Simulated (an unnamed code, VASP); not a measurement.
# Cross-check of B2O between VASP and the unnamed code, part 2 of 2

Aim: how closely do two programs agree when they are given the same cell, functional and k mesh? The cell is generated by rule, not measured, and may not be a known phase. The cell is taken from a series of runs on this material, whose earlier steps may have relaxed, scaled, displaced or heated it; both programs get it as it stands.

VASP 6.6.1 and the unnamed code.

So far. Step 3 (VASP: single point, PBEsol, pair 1): The run ends at a pressure of -16.40 GPa, with forces up to 5.9 eV/Å. Step 5 (unnamed code: single point, PBEsol, pair 2): The run ends at a pressure of -21.42 GPa, with forces up to 5.1 eV/Å.

**6. VASP: single point, PBEsol, pair 2**

Level of this step: PBEsol; plane waves and PAW (B, O); invented cell (VASP).

The same cell, functional, mesh and smearing now go to VASP, with its own data sets.

The input, INCAR:

```
SYSTEM = B2O
PREC = Accurate
ENCUT = 600
EDIFF = 1E-06
NELM = 120
ISMEAR = 1
SIGMA = 0.15
LREAL = .FALSE.
ALGO = Normal
GGA = PS
NBANDS = 18
LORBIT = 11
LWAVE = .FALSE.
LCHARG = .FALSE.
ISIF = 2
LASPH = .TRUE.
GGA_COMPAT = .FALSE.
KPAR = 2
```

The input, POSCAR:

```
B2O
1.0
    0.0000000000      2.4148993545      2.4148993545
   -2.4148993545      2.4148993545      0.0000000000
   -2.4148993545     -2.4148993545      4.8297987090
B O
4 2
Direct
    0.7332614429      0.6333692785      0.9001078356
    0.7667385571      0.1166307215      0.3498921644
    0.2667385571      0.8666307215      0.5998921644
    0.2332614429      0.3833692785      0.1501078356
    0.9462073604      0.5268963198      0.5806889594
    0.0537926396      0.9731036802      0.9193110406
```

The input, KPOINTS:

```
Automatic mesh
0
Gamma
12 12 12
0 0 0
```

PAW data sets: B and O (PBE family, release 64).

Command:

```
> mpirun -np 2 vasp_std
```

Numbers of over 12 decimals in the logs are rounded to 6 here.

Log:

```text
[banner, memory and clock lines left out]
running    2 mpi-ranks, on    1 nodes
[...]
[... a notice as in an earlier step ...]

 LDA part: xc-table for (Slater+PW92), standard interpolation
 POSCAR, INCAR and KPOINTS ok, starting setup
[...]
entering main loop
       N       E                     dE             d eps       ncg     rms          rms(c)
DAV:   1     0.771282541081E+02    0.77128E+02   -0.12579E+04  6804   0.135E+03
DAV:   2    -0.242308869249E+02   -0.10136E+03   -0.98395E+02  8200   0.237E+02
DAV:   3    -0.308114745434E+02   -0.65806E+01   -0.64307E+01  9754   0.549E+01
DAV:   4    -0.308842289074E+02   -0.72754E-01   -0.72512E-01  8780   0.584E+00
[...]
DAV:  11    -0.297789727821E+02    0.24877E-04   -0.14139E-04  9706   0.928E-02    0.148E-02
DAV:  12    -0.297789767294E+02   -0.39474E-05   -0.28805E-05  8406   0.382E-02    0.857E-03
DAV:  13    -0.297789762684E+02    0.46107E-06   -0.52216E-06  7564   0.168E-02
   1 F= -.29778976E+02 E0= -.29778665E+02  d E =-.934662E-03
```

From OUTCAR (step 6):

```text
  Total       -7.5517991     -7.5517991     -7.5517991      0.0547705     -0.0547705     -0.0547705
  in kB     -214.7849816   -214.7849816   -214.7849816      1.5577579     -1.5577579     -1.5577579
  external PRESSURE =    -214.7849816 kB  Pullay stress =       0.0000000 kB

 POSITION                                       TOTAL-FORCE (eV/Angst)
 -----------------------------------------------------------------------------------
     -3.70319      1.12661      6.11809         0.323831      0.323831     -0.323831
     -1.12661      1.28829      3.54151         0.905469      0.905469     -0.905469
     -3.54151      1.28829      3.54151        -0.323831     -0.323831      0.323831
     -1.28829      1.12661      1.28829        -0.905469     -0.905469      0.905469
     -2.67471      2.15509      5.08961        -2.916832     -2.916832      2.916832
     -4.56999      0.25981      4.56999         2.916832      2.916832     -2.916832
 -----------------------------------------------------------------------------------
    total drift:                                0.000000      0.000000     -0.000000

  FREE ENERGIE OF THE ION-ELECTRON SYSTEM (eV)
  ---------------------------------------------------
  free  energy   TOTEN  =       -29.7789762684 eV

  energy  without entropy=      -29.7780416067  energy(sigma->0) =      -29.77866471

[... 2 parts as in an earlier step ...]

[... 1 further part left out ...]
[key lines of the parts left out:]
E-fermi :   4.6786
```

The run ends at a pressure of -21.48 GPa, with forces up to 5.1 eV/Å.

**7. Side by side**

Compared:

| quantity | unnamed code | VASP | difference |
| --- | --- | --- | --- |
| pressure (GPa) | -21.42 | -21.48 | +0.06 |

Forces (eV/Å; atoms numbered as in POSCAR):

| atom | unnamed code x, y, z | VASP x, y, z |
| --- | --- | --- |
| B1 | 0.347, 0.347, -0.347 | 0.324, 0.324, -0.324 |
| B2 | 0.907, 0.907, -0.907 | 0.905, 0.905, -0.905 |
| B3 | -0.347, -0.347, 0.347 | -0.324, -0.324, 0.324 |
| B4 | -0.907, -0.907, 0.907 | -0.905, -0.905, 0.905 |
| O5 | -2.934, -2.934, 2.934 | -2.917, -2.917, 2.917 |
| O6 | 2.934, 2.934, -2.934 | 2.917, 2.917, -2.917 |

The forces differ by 17 meV/Å r.m.s., which is 0.9 % of the r.m.s. force of 1.773 eV/Å (both taken over all components).

**8. The unnamed code: single point, PBEsol, pair 3**

A single point takes one fixed geometry, so differences don't come from the geometry; what else differs is listed under the comparison.

The cell is taken from a series of runs on this material, whose earlier steps may have relaxed, scaled, displaced or heated it; both programs get it as it stands.

The input, input.yaml:

```yaml
crystal:
  lattice:
    - [0.0, 2.4148993545, 2.4148993545]
    - [-2.4148993545, 2.4148993545, 0.0]
    - [-2.4148993545, -2.4148993545, 4.829798709]
  atoms:
    - { symbol: B, position: [0.7276819239, 0.6361590381, 0.9084771142] }
    - { symbol: B, position: [0.7723180761, 0.1138409619, 0.3415228858] }
    - { symbol: B, position: [0.2723180761, 0.8638409619, 0.5915228858] }
    - { symbol: B, position: [0.2276819239, 0.3861590381, 0.1584771142] }
    - { symbol: O, position: [-0.0717235194, 0.5358617597, 0.6075852791] }
    - { symbol: O, position: [0.0717235194, -0.0358617597, -0.1075852791] }
kpoints:
  mp_grid: { grid: [12, 12, 12] }
hamiltonian:
  xc: pbesol
scf:
  occupations: { method: methfessel_paxton, width: 0.15 }
output:
  forces: true
  stress: true
  eigenvalues: true
```

Command:

```
> dft run input.yaml --threads 4 --pin off --max-ram 7168MiB --backend cpu --events-out ev --progress --plain --runs-dir out
```

Log:

```text
[...]
Crystal: 6 atoms, lattice volume = 56.332 Å³
Basis set: ecut = 420 eV, 1105 PW (Γ), exchange–correlation on 48×48×80 points (8 copies of the dense FFT grid, shifted against one another)
Bands: 18, of which v1, the nominal top of the filled ones, is band 12 counted from 1 (11 counted from 0)
Symmetry: 12 space group operations
[...]
k-points: 189 of 1728
[...]
k-point 0: bands = [... 8 lower, 2.6253, 5.0262, 5.4609, 7.6152, 7.6152, 8.2878, 8.2878, 9.8992, ... 2 higher]
  k-point 1: bands = [... 8 lower, 2.6206, 4.7252, 5.6679, 7.6130, 7.6130, 8.3352, 8.3352, 10.0029, ... 2 higher]
  k-point 2: bands = [... 8 lower, 2.6074, 4.2205, 5.9132, 7.6099, 7.6099, 8.4697, 8.4697, 10.2770, ... 2 higher]
  k-point 188: bands = [... 8 lower, 3.3052, 3.6009, 4.7217, 7.0369, 7.8184, 7.9805, 9.6405, 10.3924, ... 2 higher]
[key lines of the parts left out:]
SCF converged after 7 iterations
Free energy (F): -1719.843755 eV
Fermi energy:    6.904563 eV
P = ⅓ Tr σ = -24.8971 GPa (-248.971 kbar)
```

Run time: 1.8 s. Hardware: 4 threads of Arm Neoverse V2, shared host.

The run ends at a pressure of -24.90 GPa, with forces up to 4.1 eV/Å.

**9. VASP: single point, PBEsol, pair 3**

The same cell, functional, mesh and smearing now go to VASP, with its own data sets.

INCAR is that of step 6.

The input, POSCAR:

```
B2O
1.0
    0.0000000000      2.4148993545      2.4148993545
   -2.4148993545      2.4148993545      0.0000000000
   -2.4148993545     -2.4148993545      4.8297987090
B O
4 2
Direct
    0.7276819239      0.6361590381      0.9084771142
    0.7723180761      0.1138409619      0.3415228858
    0.2723180761      0.8638409619      0.5915228858
    0.2276819239      0.3861590381      0.1584771142
    0.9282764806      0.5358617597      0.6075852791
    0.0717235194      0.9641382403      0.8924147209
```

KPOINTS is that of step 6.

Command:

```
> mpirun -np 2 vasp_std
```

Log:

```text
[... set-up lines as in an earlier step ...]
 entering main loop
       N       E                     dE             d eps       ncg     rms          rms(c)
DAV:   1     0.787950462513E+02    0.78795E+02   -0.12842E+04  6804   0.136E+03
DAV:   2    -0.262195346009E+02   -0.10501E+03   -0.10199E+03  8452   0.238E+02
DAV:   3    -0.324948040463E+02   -0.62753E+01   -0.61813E+01  9436   0.552E+01
DAV:   4    -0.325578530174E+02   -0.63049E-01   -0.62868E-01  8526   0.562E+00
[...]
DAV:  11    -0.312249796632E+02   -0.10415E-04   -0.10104E-04  9570   0.712E-02    0.186E-02
DAV:  12    -0.312249845812E+02   -0.49179E-05   -0.33472E-05  8488   0.396E-02    0.848E-03
DAV:  13    -0.312249849089E+02   -0.32777E-06   -0.64069E-06  7676   0.175E-02
   1 F= -.31224985E+02 E0= -.31225214E+02  d E =0.688331E-03
```

Hardware: 2 MPI ranks of AMD EPYC 9R45 (Zen 5), shared host.

Parts of OUTCAR (step 9):

```text
  Total       -8.7593432     -8.7593432     -8.7593432      0.5152649     -0.5152649     -0.5152649
  in kB     -249.1294267   -249.1294267   -249.1294267     14.6549393    -14.6549393    -14.6549393
  external PRESSURE =    -249.1294267 kB  Pullay stress =       0.0000000 kB

 POSITION                                       TOTAL-FORCE (eV/Angst)
 -----------------------------------------------------------------------------------
     -3.73014      1.09966      6.14504         0.738586      0.738586     -0.738586
     -1.09966      1.31524      3.51456         1.110205      1.110205     -1.110205
     -3.51456      1.31524      3.51456        -0.738586     -0.738586      0.738586
     -1.31524      1.09966      1.31524        -1.110205     -1.110205      1.110205
     -2.76131      2.06849      5.17621        -2.370117     -2.370117      2.370117
     -4.48339      0.34641      4.48339         2.370117      2.370117     -2.370117
 -----------------------------------------------------------------------------------
    total drift:                                0.000000      0.000000     -0.000000

  FREE ENERGIE OF THE ION-ELECTRON SYSTEM (eV)
  ---------------------------------------------------
  free  energy   TOTEN  =       -31.2249849089 eV

  energy  without entropy=      -31.2256732398  energy(sigma->0) =      -31.22521435

[... 2 parts as in an earlier step ...]

[... 1 further part left out ...]
[key lines of the parts left out:]
E-fermi :   4.4573
```

The run ends at a pressure of -24.91 GPa, with forces up to 4.1 eV/Å.

**10. Comparison**

Compared:

| quantity | unnamed code | VASP | difference |
| --- | --- | --- | --- |
| pressure (GPa) | -24.90 | -24.91 | +0.02 |

Forces (eV/Å; atoms numbered as in POSCAR):

| atom | unnamed code x, y, z | VASP x, y, z |
| --- | --- | --- |
| B1 | 0.777, 0.777, -0.777 | 0.739, 0.739, -0.739 |
| B2 | 1.111, 1.111, -1.111 | 1.110, 1.110, -1.110 |
| B3 | -0.777, -0.777, 0.777 | -0.739, -0.739, 0.739 |
| B4 | -1.111, -1.111, 1.111 | -1.110, -1.110, 1.110 |
| O5 | -2.394, -2.394, 2.394 | -2.370, -2.370, 2.370 |
| O6 | 2.394, 2.394, -2.394 | 2.370, 2.370, -2.370 |

The forces differ by 26 meV/Å r.m.s., which is 1.7 % of the r.m.s. force of 1.570 eV/Å (both taken over all components).

**11. Results**

| Quantity | Value |
| --- | --- |
| r.m.s. force difference (single point, PBEsol, pair 1) | 0.65 % of the r.m.s. force |
| r.m.s. force difference (single point, PBEsol, pair 2) | 0.94 % of the r.m.s. force |
| r.m.s. force difference (single point, PBEsol, pair 3) | 1.7 % of the r.m.s. force |

What this shows: The r.m.s. force difference is 1.7 % of the r.m.s. force (single point, PBEsol, pair 3), within the 3 % picked in this series as the mark of a large difference. 5 further pairs of this series are not shown here. Such differences can come from data sets, numerical settings and the points named under the comparisons, not from the functional's error against experiment.

[Lines on the potential files, build, host, timing and source positions are cut from VASP's logs without a mark.]

[Logs are printed without paths, hosts, clocks, repeated set-up lines and the standing remarks that a program may print on its own settings, such as how far it seeks lower states.]

[Hosts, paths, dates, database ids (printed as entryN), source tags and the programs' standing remarks are cut or masked in the printed files.]

[VASP runs that did not converge can be left out without a line of their own.]
